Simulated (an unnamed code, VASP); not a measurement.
# ZnSe: VASP beside the unnamed code

One calculation is typed for both programs; each brings its own data sets. How far apart do they land? The cell is taken from a series of runs on this material, whose earlier steps may have relaxed, scaled, displaced or heated it; both programs get it as it stands.

Main program and level: unnamed code; plane waves, with VASP 6.6.1 beside it; LDA.

**1. Set-up**

The structure is cubic, space group F-43m (No. 216). Conventional cell: a = 5.567 Å, b = 5.567 Å, c = 5.567 Å, α = 90.00°, β = 90.00°, γ = 90.00°. Nearest to Zn lie 4 Se at 2.41 Å. Se has 4 Zn at 2.41 Å nearest. Farther neighbours and most contacts between anions are not listed.

**2. The unnamed code: relaxation of cell and atoms, LDA**

The unnamed code runs on its PAW soft_1 files.

The relaxed volume is the usual yardstick between codes: in a stiff, nearly cubic crystal its relative difference is about their pressure difference at one cell divided by the bulk modulus.

File input.yaml:

```yaml
crystal:
  lattice:
    - [5.5672895205, 0.0, 0.0]
    - [0.0, 5.5672895205, 0.0]
    - [0.0, 0.0, 5.5672895205]
  atoms:
    - { symbol: Zn, position: [0.0, 0.0, 0.0] }
    - { symbol: Zn, position: [0.5, 0.5, 0.0] }
    - { symbol: Zn, position: [0.5, 0.0, 0.5] }
    - { symbol: Zn, position: [0.0, 0.5, 0.5] }
    - { symbol: Se, position: [0.25, 0.25, 0.25] }
    - { symbol: Se, position: [0.75, 0.75, 0.25] }
    - { symbol: Se, position: [0.75, 0.25, 0.75] }
    - { symbol: Se, position: [0.25, 0.75, 0.75] }
kpoints:
  mp_grid: { grid: [6, 6, 6] }
hamiltonian:
  xc: lda
  pseudopotentials: { kind: paw, paw: { folder: soft_1 }, xc_functional: pbe }
scf:
  occupations: { method: fixed }
output:
  forces: true
  stress: true
  eigenvalues: true
relax:
  adjacent_minimum: "off"
  f_tol: 0.001
  max_steps: 60
  cell: { stress_tol: 0.01 }
```

On the command line:

```bash
> dft run input.yaml --threads 4 --pin off --max-ram 16384MiB --backend cpu --events-out ev --progress --plain --runs-dir out
```

Numbers of over 12 decimals in the logs are rounded to 6 here.

Output:

```text
Engine: dft, aarch64-unknown-linux-gnu
Pseudopotentials: kind: paw
Pseudopotential: Zn, paw, valence charge 12, recommended cutoff 420 eV (normal), soft_1/Zn.paw
Pseudopotential: Se, paw, valence charge 16, recommended cutoff 420 eV (normal), soft_1/Se.paw
Functional definition: SPW92
  exchange = slater_x
  correlation = pw_c
Crystal: 8 atoms, lattice volume = 172.557 Å³
Basis set: ecut = 420 eV, 3407 PW (Γ)
Bands: 68, of which v1, the nominal top of the filled ones, is band 56 counted from 1 (55 counted from 0)
Symmetry: 96 space group operations
Space group: F-43m (ITA 216), of the structure as read, at distance tolerance 5.6e-5 Å
k-points: 20 of 216 (time reversal used)
Non-local potential: Zn, projectors of the file, l = 0: 2, l = 1: 2, l = 2: 3, l = 3: 1
Non-local potential: Se, projectors of the file, l = 0: 2, l = 1: 2, l = 2: 3, l = 3: 1
PAW form: soft (Blöchl's): semilocal exchange-correlation on the pseudo side does not see the compensation charge
PAW frozen core: Zn, regenerated for the run's functional, and the local potential with it (the file was generated under x = pbe(κ = 0.804, μ = 0.219515), c = pbe(β = 0.066725))
PAW frozen core: Se, regenerated for the run's functional, and the local potential with it (the file was generated under x = pbe(κ = 0.804, μ = 0.219515), c = pbe(β = 0.066725))
PAW one-centre angular grid: Zn, 590 points (default); XC on 64 Gauss nodes
PAW one-centre angular grid: Se, 590 points (default); XC on 64 Gauss nodes
Initial density: superposition of atomic densities (chi_scale 0.1, normalization cell, long waves kept (reshape's long-wave potential 0.00 eV rms))
Initial wavefunctions: pseudopotential atomic-orbital guess
Functional: x = slater, c = lda
SCF iter   1: F=—  HF=-34524.825451 eV  |F-HF|=—  |Δ(HF+E_count)|=         —  Δρ=5.97e-2  dr2=3.95e0  ethr=3.10e-3  ⟨swp⟩=4.0  Hψ=4846  notcnv=0  defer=156
preconditioner: auto → Resta (q_TF=auto, 2.539 Å⁻¹)  ε∞=4.9  [insulator: Δε(μ)=1.236 eV  Ē_g=12.216 eV  n_scr=56 (ndim 8)  ℏωp=24.0 eV  f_vac=0.038  ε∞_Penn≈4.9]
SCF iter   2: F=—  HF=-34523.682582 eV  |F-HF|=—  |Δ(HF+E_count)|=    1.14e0  Δρ=1.75e-2  dr2=3.74e-1  ethr=3.10e-3  ⟨swp⟩=2.1  Hψ=2335  notcnv=0  defer=135
SCF iter   3: F=—  HF=-34523.482409 eV  |F-HF|=—  |Δ(HF+E_count)|=   2.00e-1  Δρ=1.17e-2  dr2=1.86e-1  ethr=3.34e-4  ⟨swp⟩=2.0  Hψ=2287  notcnv=0  defer=173
SCF iter   4: F=—  HF=-34523.443720 eV  |F-HF|=—  |Δ(HF+E_count)|=   3.87e-2  Δρ=4.89e-3  dr2=2.31e-2  ethr=1.66e-4  ⟨swp⟩=2.8  Hψ=2054  notcnv=0  defer=183
SCF iter   5: F=—  HF=-34523.446950 eV  |F-HF|=—  |Δ(HF+E_count)|=   3.23e-3  Δρ=7.91e-4  dr2=1.30e-3  ethr=2.06e-5  ⟨swp⟩=2.0  Hψ=2274  notcnv=0  defer=186
SCF iter   6: F=—  HF=-34523.445676 eV  |F-HF|=—  |Δ(HF+E_count)|=   1.27e-3  Δρ=5.96e-4  dr2=3.75e-4  ethr=1.16e-6  ⟨swp⟩=2.0  Hψ=2402  notcnv=0  defer=186
SCF iter   7: F=—  HF=-34523.445799 eV  |F-HF|=—  |Δ(HF+E_count)|=   1.23e-4  Δρ=1.22e-4  dr2=2.86e-5  ethr=3.35e-7  ⟨swp⟩=2.0  Hψ=1871  notcnv=0  defer=135
SCF iter   8: F=—  HF=-34523.445797 eV  |F-HF|=—  |Δ(HF+E_count)|=   1.30e-6  Δρ=2.97e-5  dr2=9.89e-7  ethr=2.55e-8  ⟨swp⟩=2.0  Hψ=2351  notcnv=0  defer=129
SCF iter   9: F=-34523.445798 eV  HF=-34523.445798 eV  |F-HF|=4.40e-9  |Δ(HF+E_count)|=   6.72e-7  Δρ=2.57e-6  dr2=8.36e-9  ethr=8.93e-11  ⟨swp⟩=10.4  Hψ=8256  notcnv=0
SCF 1 converged in 9 iterations: F = -34523.445798 eV  dr2 = 8.36e-9
  greatest PAW one-centre occupation: 1.000 electrons in one spin orbital (limit 2), on the Se atom at site 7 (counted from 0), in its partial waves of l = 2
relax step   1: F+E_penalty+E_count = -34523.44579805 eV  Δ(F+E_penalty+E_count) = +0.000e0 eV  max|allowed force component| = 3.551e-17 eV/Å  Δτ_max = 0.0000 Å  P = -0.001 GPa  Ω = 172.557 Å³  (9 SCF iters, dr2 threshold 1.00e-7 eV, accepted)
Initial density: handed on by an earlier stage of this run
Initial wavefunctions: pseudopotential atomic-orbital guess (no wavefunctions were taken with the density)
iter 1 solved again at ethr=3.37e-8 eV; its pass at ethr=3.10e-3 eV (dr2=3.77e-5 eV) is discarded
SCF iter   1: F=—  HF=-34523.445799 eV  |F-HF|=—  |Δ(HF+E_count)|=         —  Δρ=2.54e-6  dr2=8.51e-9  ethr=3.37e-8  ⟨swp⟩=3.3  Hψ=8968  notcnv=0  defer=180
preconditioner: auto → Resta (q_TF=auto, 2.539 Å⁻¹)  ε∞=5.5  [insulator: Δε(μ)=1.247 eV  Ē_g=11.341 eV  n_scr=56 (ndim 8)  ℏωp=24.0 eV  f_vac=0.092  ε∞_Penn≈5.5]
SCF iter   2: F=—  HF=-34523.445798 eV  |F-HF|=—  |Δ(HF+E_count)|=   6.26e-7  Δρ=1.64e-6  dr2=3.88e-9  ethr=7.60e-12  ⟨swp⟩=3.0  Hψ=3138  notcnv=0  defer=146
SCF iter   3: F=—  HF=-34523.445798 eV  |F-HF|=—  |Δ(HF+E_count)|=   2.42e-9  Δρ=8.89e-7  dr2=1.36e-9  ethr=3.47e-12  ⟨swp⟩=1.1  Hψ=1238  notcnv=0  defer=146
SCF iter   4: F=—  HF=-34523.445798 eV  |F-HF|=—  |Δ(HF+E_count)|=   1.24e-9  Δρ=1.34e-7  dr2=4.97e-11  ethr=1.22e-12  ⟨swp⟩=1.9  Hψ=1359  notcnv=0  defer=146
SCF iter   5: F=—  HF=-34523.445798 eV  |F-HF|=—  |Δ(HF+E_count)|=  2.91e-11  Δρ=7.45e-8  dr2=6.47e-12  ethr=1.00e-12  ⟨swp⟩=1.0  Hψ=1231  notcnv=0  defer=146
SCF iter   6: F=-34523.445798 eV  HF=-34523.445798 eV  |F-HF|=7.28e-12  |Δ(HF+E_count)|=  2.18e-11  Δρ=6.09e-8  dr2=2.83e-12  ethr=1.00e-12  ⟨swp⟩=12.3  Hψ=8259  notcnv=0
SCF 2 converged in 6 iterations: F = -34523.445798 eV  dr2 = 2.83e-12
relax step   2: F+E_penalty+E_count = -34523.44579806 eV  Δ(F+E_penalty+E_count) = -6.323e-9 eV  max|allowed force component| = 4.877e-17 eV/Å  Δτ_max = 0.0000 Å  P = -0.001 GPa  Ω = 172.557 Å³  stress off target by 1.03e-3 GPa  SCF on the basis re-selected at this cell (its energy is not comparable with the rows above)  (6 SCF iters)
basis re-selected at this cell: Δ(F+E_penalty+E_count) = -6.323e-9 eV, ΔP = +0.000 GPa vs the last step (what re-selecting the basis moved, of the pressure what is left beyond the Pulay correction that the steps carried, after the strain that the cell walked since its last selection, with what the two solves' SCF thresholds leave and, on support functions, any second-order correction that the steps lacked; it is no m [...]
SCF converged after 6 iterations
Free energy (F): -34523.445798 eV
Harris-Foulkes:  -34523.445798 eV  (|F-HF|=7.28e-12)
Internal energy: -34523.445798 eV  (E = F + TS)
E sigma→0 (E₀):  -34523.445798 eV
Fermi energy:    6.957656 eV
--- Per-component energies (eV) ---
  E_band       = -1538.248050
  E_kinetic    = 1042.745601
  E_local      = -19074.306387  (includes V_loc(G=0)·N_el)
  E_nonlocal   = 1886.969044
  E_hartree    = 8822.913444
  E_xc         = -652.574339
  E_vxc        = -572.091938  (∫ρ·V_xc dr)
  E_paw        = -15484.415367  (= ΣΔE_a)
  E_vpaw       = -2467.388940  (= ΣTr[D̂ρ^β])
  E_aug_tail   = -0.002477  (compensation charges beyond the density's cutoff)
  E_ewald      = -11079.873331
  E_core_change = 15.098014  (= ΣΔE_core)
  E_smearing   = -0.000000  (= −TS)
  E_closure    = 0.000000  (closes the sum)
  Σ components = -34523.445798   (vs F -34523.445798, Δ=0.00e0)
--- Forces (eV/Å), atoms counted from 1 ---
  atom   1  Zn    -0.00000000    -0.00000000     0.00000000
  atom   2  Zn    -0.00000000     0.00000000    -0.00000000
  atom   3  Zn     0.00000000     0.00000000    -0.00000000
  atom   4  Zn    -0.00000000     0.00000000     0.00000000
  atom   5  Se     0.00000000    -0.00000000    -0.00000000
  atom   6  Se     0.00000000    -0.00000000     0.00000000
  atom   7  Se     0.00000000    -0.00000000     0.00000000
  atom   8  Se     0.00000000    -0.00000000    -0.00000000
  max |Σ_I F_I| component: 5.39e-17 eV/Å
--- Stress (GPa, compression-positive) ---
       -0.001031      -0.000000       0.000000
        0.000000      -0.001031       0.000000
        0.000000       0.000000      -0.001031
  P = ⅓ Tr σ = -0.0010 GPa (-0.010 kbar)
--- Band table (eV; the first three rows and the last of 20) ---
  k-point 0: bands = [... 52 lower, 4.5568, 6.9577, 6.9577, 6.9577, 8.2046, 9.6516, 9.6516, 9.6516, ... 8 higher]
  k-point 1: bands = [... 52 lower, 4.6834, 6.1320, 6.7293, 6.7293, 9.0915, 9.7713, 10.0996, 10.0996, ... 8 higher]
  k-point 2: bands = [... 52 lower, 5.0419, 5.0419, 6.1898, 6.1898, 10.1250, 10.2948, 10.7854, 11.2397, ... 8 higher]
  k-point 19: bands = [... 52 lower, 6.0020, 6.0020, 6.0020, 6.0020, 9.4043, 9.4043, 9.4043, 9.4043, ... 8 higher]
--- Relaxed structure (1 steps of the walk, 1 accepted, 1 SCFs on fresh bases) ---
  F+E_penalty+E_count = -34523.44579806 eV   max|allowed force component| = 4.877e-17 eV/Å   (the final SCF, on the basis selected at the relaxed cell)
  cell:  # Å, volume = 172.5565 Å³
    - [5.5672895205, 0.0, 0.0]
    - [0.0, 5.5672895205, 0.0]
    - [0.0, 0.0, 5.5672895205]
  atoms:
    - { symbol: Zn, position: [0.0, 0.0, 0.0] }
    - { symbol: Zn, position: [0.5, 0.5, 0.0] }
    - { symbol: Zn, position: [0.5, 0.0, 0.5] }
    - { symbol: Zn, position: [0.0, 0.5, 0.5] }
    - { symbol: Se, position: [0.25, 0.25, 0.25] }
    - { symbol: Se, position: [0.750000, 0.750000, 0.25] }
    - { symbol: Se, position: [0.750000, 0.25, 0.750000] }
    - { symbol: Se, position: [0.25, 0.750000, 0.750000] }
```

Wall time 13 s (4 threads of Arm Neoverse V2, shared host); peak memory 0.69 GiB.

In the SCF lines HF is the Harris–Foulkes energy and dr2 the Hartree energy of the density residual, in eV; the loop may stop once dr2 is under the threshold and the program's other checks hold. Hψ counts applications of the Hamiltonian.

[end of part 1 of 2]

[Lines on the potential files, build, host, timing and source positions are cut from VASP's logs without a mark.]

[Logs are printed without paths, hosts, clocks, repeated set-up lines and the standing remarks that a program may print on its own settings, such as how far it seeks lower states.]

[Hosts, paths, dates, database ids (printed as entryN), source tags and the programs' standing remarks are cut or masked in the printed files.]

[VASP runs that did not converge can be left out without a line of their own.]
